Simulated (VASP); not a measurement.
Input:

```
NaCl
1.0
    0.00000     2.83946     2.83946
    2.83946     0.00000     2.83946
    2.83946     2.83946     0.00000
Na Cl
1 1
Cartesian
  0.00000   0.00000   0.00000
  2.83946   2.83946   2.83946
```

Calculation: PBE GGA, VASP's PBE PAW potentials (set 64) (plane waves; VASP). Settings: 480 eV cut-off, 8×8×8 Γ-centred mesh, Gaussian smearing of 0.050 eV, potentials Na_pv Cl.

Each row applies one change to this cell, which was relaxed at other settings and keeps the small stress of the first row; at a fixed cut-off the stress holds a Pulay part, so it need not integrate to ΔE exactly. Stress is in GPa, positive when the cell is compressed; gaps are those on the k-mesh, and 0.00 means metallic.

| change | ΔE (meV/atom) | σxx | σyy | σzz | largest shear component, with its sign (GPa) | gap (eV) |
|---|---|---|---|---|---|---|
| none | 0.0 | 0.13 | 0.13 | 0.13 | 0.00 | 5.03 |
| biaxial strain of -0.5 % in the xz plane | 0.6 | 0.45 | 0.25 | 0.45 | 0.00 | 5.06 |
| shear strain γ_xy = -3.0 % | 0.8 | 0.14 | 0.14 | 0.12 | 0.37 | 4.97 |
| biaxial strain of +0.5 % in the xy plane | -0.1 | -0.17 | -0.17 | 0.01 | 0.00 | 4.99 |
| isotropic strain of +0.5 % | -0.1 | -0.23 | -0.23 | -0.23 | 0.00 | 4.97 |
| isotropic strain of -4.0 % | ___ | ___ | ___ | ___ | ___ | ___ |

Q: Fill in the missing entries.

A: 
- isotropic strain of -4.0 %, ΔE (meV/atom): 33.3
- isotropic strain of -4.0 %, σxx: 4.13
- isotropic strain of -4.0 %, σyy: 4.13
- isotropic strain of -4.0 %, σzz: 4.13
- isotropic strain of -4.0 %, largest shear component, with its sign (GPa): 0.00
- isotropic strain of -4.0 %, gap (eV): 5.53

Failed runs are left out, and for metals the shear rows, which the mesh's noise covers.

The compound is NaCl in the rock salt structure.
